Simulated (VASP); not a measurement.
All values below come from PBE GGA, VASP's PBE PAW potentials (set 64) (plane waves; VASP).

VASP ran on this input.

File KPOINTS:
```
k-points along high-symmetry lines
15
Line-mode
Reciprocal
  0.000000   0.000000   0.000000 ! GAMMA
  0.500000   0.000000   0.500000 ! X

  0.500000   0.000000   0.500000 ! X
  0.625000   0.250000   0.625000 ! U

  0.375000   0.375000   0.750000 ! K
  0.000000   0.000000   0.000000 ! GAMMA

  0.000000   0.000000   0.000000 ! GAMMA
  0.500000   0.500000   0.500000 ! L

  0.500000   0.500000   0.500000 ! L
  0.500000   0.250000   0.750000 ! W

  0.500000   0.250000   0.750000 ! W
  0.500000   0.000000   0.500000 ! X
```

### POSCAR
```
Sn
1
    0.0000000000     3.3262222753     3.3262222753
    3.3262222753     0.0000000000     3.3262222753
    3.3262222753     3.3262222753    -0.0000000000
Sn
2
Direct
  0.0000000000   0.0000000000   1.0000000000
  0.2500000000   0.2500000000   0.2500000000
```

**INCAR**
```
SIGMA = 0.05   # width (eV)
ISMEAR = 0
ALGO = Normal
LCHARG = .FALSE.
ENCUT = 400   # plane-wave cut-off (eV)
LMAXMIX = 4   # l cut-off of mixed one-centre charges
LORBIT = 11   # lm-projected
LREAL = .FALSE.
SYSTEM = Sn
GGA = PE
LASPH = .TRUE.
EDIFF = 1E-7
ICHARG = 11   # fixed density
PREC = Accurate
NELM = 100
LWAVE = .FALSE.
```

POTCAR, in this order: Sn_d (PBE.64 set). Program: vasp_std. Read from the step before: CHGCAR.

The resulting files:

**OUTCAR**
```
 ion  position               nearest neighbor table
   1  0.000  0.000  0.000-   2 2.88   2 2.88   2 2.88   2 2.88
   2  0.250  0.250  0.250-   1 2.88   1 2.88   1 2.88   1 2.88
  LATTYP: Found a face centered cubic cell.
 ALAT       =     6.6524445506
 Subroutine PRICEL returns:
 Original cell was already a primitive cell.
 Subroutine GETGRP returns: Found 48 space group operations
The static configuration has the point symmetry T_d .
 The point group associated with its full space group is O_h .
The dynamic configuration has the point symmetry T_d .
 Subroutine INISYM returns: Found 48 space group operations
   k-points           NKPTS =     90   k-points in BZ     NKDIM =     90   number of bands    NBANDS=     18
   number of dos      NEDOS =    301   number of ions     NIONS =      2
   total plane-waves  NPLWV =  32768
   dimension x,y,z NGX =    32 NGY =   32 NGZ =   32
   dimension x,y,z NGXF=    64 NGYF=   64 NGZF=   64
   ions per type =               2
   PREC   = accura    normal or accurate (medium, high low for compatibility)
   ISTART =      0    job   : 0-new  1-cont  2-samecut
   ICHARG =     11    charge: 1-file 2-atom 10-const
   ISPIN  =      1    spin polarized calculation?
   LNONCOLLINEAR =      F non collinear calculations
   LSORBIT =      F    spin-orbit coupling
   INIWAV =      1    electr: 0-lowe 1-rand  2-diag
   ENCUT  =  400.0 eV  29.40 Ry    5.42 a.u.   7.67  7.67  7.67*2*pi/ulx,y,z
   NELM   =    100;   NELMIN=  2; NELMDL= -5     # of ELM steps
   EDIFF  = 0.1E-06   stopping-criterion for ELM
   LREAL  =      F    real-space projection
   NLSPLINE    = F    spline interpolate recip. space projectors
   LMAXMIX     =    4 max onsite mixed and CHGCAR
   VOSKOWN=      0    Vosko Wilk Nusair interpolation
   EDIFFG = 0.1E-05   stopping-criterion for IOM
   NSW    =      0    number of steps for IOM
   NBLOCK =      1;   KBLOCK =      1    inner block; outer block
   IBRION =     -1    ionic relax: 0-MD 1-quasi-New 2-CG
   NFREE  =      0    steps in history (QN), initial steepest desc. (CG)
   ISIF   =      2    stress and relaxation
   ISYM   =      2    0-nonsym 1-usesym 2-fastsym
   TEIN   =    0.0    initial temperature
   TEBEG  =    0.0;   TEEND  =   0.0 temperature during run
   SMASS  =  -3.00    Nose mass-parameter (am)
   PSTRESS=    0.0 pullay stress
   NELECT =      28.0000    total number of electrons
   EFERMI =   0.00;   METHOD = LEGACY
   ISMEAR =     0;   SIGMA  =   0.05  broadening in eV -4-tet -1-fermi 0-gaus
   IALGO  =     38    algorithm
   LDIAG  =      T    sub-space diagonalisation (order eigenvalues)
   IMIX   =      4    mixing-type and parameters
     AMIX     =   0.40;   BMIX     =  1.00
     AMIX_MAG =   1.60;   BMIX_MAG =  1.00
     AMIN     =   0.10
   GGA     = PE    functional components
   VOSKOWN =     0    Vosko Wilk Nusair interpolation
   LHFCALC =     F    Hartree Fock is set to
   LHFONE  =     F    Hartree Fock one center treatment
   AEXX    =    0.0000 exact exchange contribution
   IVDW    =     0    specifies the selected vdW correction
   LEPSILON=     F    determine dielectric tensor
   LRPA    =     F    only Hartree local field effects (RPA)
  energy-cutoff  :      400.00
  volume of cell :       73.60
      direct lattice vectors                 reciprocal lattice vectors
     0.000000000  3.326222275  3.326222275    -0.150320682  0.150320682  0.150320682
     3.326222275  0.000000000  3.326222275     0.150320682 -0.150320682  0.150320682
     3.326222275  3.326222275  0.000000000     0.150320682  0.150320682 -0.150320682
 k-point     1 :   0.0000 0.0000 0.0000  plane waves:    1363
 k-point     2 :   0.0357 0.0000 0.0357  plane waves:    1363
 k-point     3 :   0.0714 0.0000 0.0714  plane waves:    1351
 k-point     4 :   0.1071 0.0000 0.1071  plane waves:    1331
 k-point     5 :   0.1429 0.0000 0.1429  plane waves:    1327
 k-point     6 :   0.1786 0.0000 0.1786  plane waves:    1335
 k-point     7 :   0.2143 0.0000 0.2143  plane waves:    1335
 k-point     8 :   0.2500 0.0000 0.2500  plane waves:    1331
 k-point     9 :   0.2857 0.0000 0.2857  plane waves:    1335
...
```

File OSZICAR:
```
       N       E                     dE             d eps       ncg     rms          rms(c)
DAV:   1     0.191794604515E+03    0.19179E+03   -0.13212E+04  3252   0.184E+03
DAV:   2     0.117737505550E+02   -0.18002E+03   -0.17778E+03  3286   0.395E+02
DAV:   3    -0.581231431111E+01   -0.17586E+02   -0.17298E+02  3632   0.136E+02
DAV:   4    -0.637952743080E+01   -0.56721E+00   -0.56356E+00  3572   0.265E+01
DAV:   5    -0.640284905128E+01   -0.23322E-01   -0.23270E-01  4362   0.492E+00
DAV:   6    -0.640349236544E+01   -0.64331E-03   -0.64330E-03  3816   0.676E-01
DAV:   7    -0.640352679564E+01   -0.34430E-04   -0.34430E-04  4562   0.134E-01
DAV:   8    -0.640352737678E+01   -0.58114E-06   -0.58060E-06  3894   0.172E-02
DAV:   9    -0.640352739781E+01   -0.21027E-07   -0.21197E-07  2302   0.298E-03
   1 F= -.64035274E+01 E0= -.64015708E+01  d E =-.391323E-02
```

File OUTCAR:
```
 val. band max:        4.9340614275   @ k =   0.3214   0.3214   0.3214

 cond. band min:       4.9487551997   @ k =   0.0357   0.0357   0.0357



 k-point     1 :       0.0000    0.0000    0.0000
  band No.  band energies     occupation
      1     -16.6665      2.00000
      2     -16.6665      2.00000
      3     -16.6665      2.00000
      4     -16.6167      2.00000
      5     -16.6167      2.00000
      6     -16.3635      2.00000
      7     -16.3635      2.00000
      8     -16.3635      2.00000
      9     -16.3615      2.00000
     10     -16.3615      2.00000
     11      -5.2409      2.00000
     12       3.7450      2.00000
     13       4.9737      0.29690
     14       4.9737      0.29690
     15       4.9737      0.29689
     16       7.0339      0.00000
     17       7.0339      0.00000
     18       7.0339      0.00000

 k-point     2 :       0.0357    0.0000    0.0357
  band No.  band energies     occupation
      1     -16.6673      2.00000
      2     -16.6671      2.00000
      3     -16.6671      2.00000
      4     -16.6158      2.00000
      5     -16.6142      2.00000
      6     -16.3736      2.00000
      7     -16.3627      2.00000
      8     -16.3627      2.00000
      9     -16.3623      2.00000
     10     -16.3534      2.00000
     11      -5.2256      2.00000
     12       3.5515      2.00000
     13       4.8999      1.70363
     14       4.8999      1.70362
     15       5.1613      0.00000
     16       6.9830      0.00000
     17       7.1272      0.00000
     18       7.1272      0.00000

 k-point     3 :       0.0714    0.0000    0.0714
  band No.  band energies     occupation
      1     -16.6693      2.00000
      2     -16.6689      2.00000
      3     -16.6689      2.00000
      4     -16.6134      2.00000
      5     -16.6074      2.00000
      6     -16.3863      2.00000
      7     -16.3647      2.00000
      8     -16.3601      2.00000
      9     -16.3601      2.00000
     10     -16.3463      2.00000
...
```

The density is held fixed in this step, so its total energy and stress have no physical meaning. The printed band edges are only the sampled levels just below and above the Fermi level, not a gap: bands 14 and 15 touch at Γ, so the gap is zero. Unless said otherwise, spin-orbit coupling is left out, though it shifts the bands of the heavy elements here.

The compound is Sn in the diamond structure, grey tin, stable below 13 °C. It was relaxed first, which changed the volume by +8 %.
